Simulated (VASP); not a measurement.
Computed with PBE GGA with D3 dispersion (zero damping), VASP's PBE PAW potentials (set 64) (plane waves; VASP 6.6.1).

The input files of a VASP run:

**POSCAR**
```
SrTe
1
    0.0000000000     3.3327105171     3.3327105171
    3.3327105171     0.0000000000     3.3327105171
    3.3327105171     3.3327105171     0.0000000000
Sr Te
1 1
Direct
  0.0000000000   1.0000000000   0.0000000000
  0.5000000000   0.5000000000   0.5000000000
```

**KPOINTS**
```
K-points
0
gamma
 7 7 7
```

INCAR:
```
LMAXMIX = 4   # l cut-off of mixed one-centre charges
PREC = Accurate
ALGO = Normal   # blocked Davidson
SYSTEM = SrTe
LCHARG = .False.
IVDW = 11   # D3, zero damping
LWAVE = .False.
NELM = 100   # most electronic steps
ENCUT = 520   # plane-wave cut-off (eV)
SIGMA = 0.05   # width (eV)
LREAL = .False.   # projection in real space or not
ISMEAR = 0
GGA = PE   # PBE
LASPH = .True.   # aspherical one-centre terms
EDIFF = 1E-7
ISIF = 2   # forces and stress, cell fixed
```

POTCAR, in this order: Sr_sv Te (PBE.64 set). Program: vasp_std.

The run wrote:

**OUTCAR**
```
 ion  position               nearest neighbor table
   1  0.000  0.000  0.000-   2 3.33   2 3.33   2 3.33   2 3.33   2 3.33   2 3.33
   2  0.500  0.500  0.500-   1 3.33   1 3.33   1 3.33   1 3.33   1 3.33   1 3.33
  LATTYP: Found a face centered cubic cell.
 ALAT       =     6.6654210342
 Subroutine PRICEL returns:
 Original cell was already a primitive cell.
 Subroutine GETGRP returns: Found 48 space group operations
The static configuration has the point symmetry O_h .
The dynamic configuration has the point symmetry O_h .
 Subroutine INISYM returns: Found 48 space group operations
 Subroutine IBZKPT returns following result:
 Found     20 irreducible k-points:

 Following reciprocal coordinates:
            Coordinates               Weight
  0.000000  0.000000  0.000000      1.000000
  0.142857  0.000000  0.000000      8.000000
  0.285714  0.000000  0.000000      8.000000
  0.428571  0.000000  0.000000      8.000000
  0.142857  0.142857  0.000000      6.000000
  0.285714  0.142857  0.000000     24.000000
  0.428571  0.142857  0.000000     24.000000
 -0.428571  0.142857  0.000000     24.000000
 -0.285714  0.142857  0.000000     24.000000
 -0.142857  0.142857  0.000000     12.000000
  0.285714  0.285714  0.000000      6.000000
  0.428571  0.285714  0.000000     24.000000
 -0.428571  0.285714  0.000000     24.000000
 -0.285714  0.285714  0.000000     12.000000
  0.428571  0.428571  0.000000      6.000000
 -0.428571  0.428571  0.000000     12.000000
  0.428571  0.285714  0.142857     24.000000
 -0.428571  0.285714  0.142857     48.000000
 -0.428571  0.428571  0.142857     24.000000
 -0.285714  0.428571  0.142857     24.000000
   k-points           NKPTS =     20   k-points in BZ     NKDIM =     20   number of bands    NBANDS=     12
   number of dos      NEDOS =    301   number of ions     NIONS =      2
   total plane-waves  NPLWV =  46656
   dimension x,y,z NGX =    36 NGY =   36 NGZ =   36
...
```

File OSZICAR:
```
       N       E                     dE             d eps       ncg     rms          rms(c)
DAV:   1     0.719238311638E+02    0.71924E+02   -0.71396E+03   480   0.116E+03
DAV:   2    -0.368911918404E+01   -0.75613E+02   -0.71361E+02   560   0.202E+02
DAV:   3    -0.813902833720E+01   -0.44499E+01   -0.44155E+01   724   0.461E+01
DAV:   4    -0.835165934492E+01   -0.21263E+00   -0.21248E+00   732   0.862E+00
DAV:   5    -0.835327418323E+01   -0.16148E-02   -0.16147E-02   652   0.829E-01    0.151E+01
DAV:   6    -0.825811773984E+01    0.95156E-01   -0.19126E-01   592   0.259E+00    0.914E+00
DAV:   7    -0.826330197278E+01   -0.51842E-02   -0.21935E-01   664   0.319E+00    0.923E-01
DAV:   8    -0.826258402910E+01    0.71794E-03   -0.25892E-02   580   0.817E-01    0.274E-01
DAV:   9    -0.826284664812E+01   -0.26262E-03   -0.86992E-04   612   0.236E-01    0.844E-02
DAV:  10    -0.826303809493E+01   -0.19145E-03   -0.15290E-04   588   0.873E-02    0.197E-02
DAV:  11    -0.826306230086E+01   -0.24206E-04   -0.26678E-05   624   0.350E-02    0.232E-02
DAV:  12    -0.826306285138E+01   -0.55052E-06   -0.19737E-06   660   0.815E-03    0.191E-03
DAV:  13    -0.826306286382E+01   -0.12445E-07   -0.20378E-07   604   0.273E-03
   1 F= -.87281622E+01 E0= -.87281622E+01  d E =-.352484E-12
```

### OUTCAR
```
------------------------ aborting loop because EDIFF is reached ----------------------------------------
 Edisp (eV)   -0.46510
  FORCE on cell =-STRESS in cart. coord.  units (eV):
  Direction    XX          YY          ZZ          XY          YZ          ZX
  --------------------------------------------------------------------------------------
  Total      -0.00744    -0.00744    -0.00744     0.00000     0.00000    -0.00000
  in kB      -0.16108    -0.16108    -0.16108     0.00000     0.00000    -0.00000
  external pressure =       -0.16 kB  Pullay stress =        0.00 kB
  volume of cell :       74.03
      direct lattice vectors                 reciprocal lattice vectors
     0.000000000  3.332710517  3.332710517    -0.150028032  0.150028032  0.150028032
     3.332710517  0.000000000  3.332710517     0.150028032 -0.150028032  0.150028032
     3.332710517  3.332710517  0.000000000     0.150028032  0.150028032 -0.150028032
 POSITION                                       TOTAL-FORCE (eV/Angst)
 -----------------------------------------------------------------------------------
      0.00000      0.00000      0.00000         0.000000     -0.000000     -0.000000
      3.33271      3.33271      3.33271        -0.000000      0.000000      0.000000
 -----------------------------------------------------------------------------------
    total drift:                                0.000000      0.000000      0.000000
  FREE ENERGIE OF THE ION-ELECTRON SYSTEM (eV)
  ---------------------------------------------------
  free  energy   TOTEN  =        -8.7281622348 eV

  energy  without entropy=       -8.7281622348  energy(sigma->0) =       -8.72816223
```
(Selected blocks of OUTCAR.)

OUTCAR:
```
 val. band max:        2.8374813293   @ k =   0.0000   0.0000   0.0000

 cond. band min:       4.5906266779   @ k =   0.4286   0.4286   0.0000


 Fermi energy:         3.0631279178

 k-point     1 :       0.0000    0.0000    0.0000
  band No.  band energies     occupation
      1     -31.8488      2.00000
      2     -13.8407      2.00000
      3     -13.8407      2.00000
      4     -13.8407      2.00000
      5      -7.1351      2.00000
      6       2.8375      2.00000
      7       2.8375      2.00000
      8       2.8375      2.00000
      9       5.6808      0.00000
     10       6.1098      0.00000
     11       6.1098      0.00000
     12       6.1098      0.00000

 k-point     2 :       0.1429    0.0000    0.0000
  band No.  band energies     occupation
      1     -31.8480      2.00000
      2     -13.8651      2.00000
      3     -13.8417      2.00000
      4     -13.8417      2.00000
      5      -7.0253      2.00000
      6       2.0134      2.00000
      7       2.5546      2.00000
      8       2.5546      2.00000
      9       5.9763      0.00000
     10       6.3764      0.00000
     11       6.3764      0.00000
     12       6.7974      0.00000

 k-point     3 :       0.2857    0.0000    0.0000
  band No.  band energies     occupation
      1     -31.8462      2.00000
      2     -13.9188      2.00000
      3     -13.8442      2.00000
      4     -13.8442      2.00000
      5      -6.7637      2.00000
      6       0.8310      2.00000
      7       2.0729      2.00000
      8       2.0729      2.00000
      9       6.1282      0.00000
     10       7.0444      0.00000
     11       7.0444      0.00000
     12       8.2977      0.00000

 k-point     4 :       0.4286    0.0000    0.0000
  band No.  band energies     occupation
      1     -31.8447      2.00000
      2     -13.9605      2.00000
      3     -13.8461      2.00000
      4     -13.8461      2.00000
      5      -6.5346      2.00000
      6       0.1027      2.00000
...
```

Unless said otherwise, spin-orbit coupling is left out, though it shifts the bands of the heavy elements here.

The compound is SrTe in the rock salt structure. It was relaxed first.
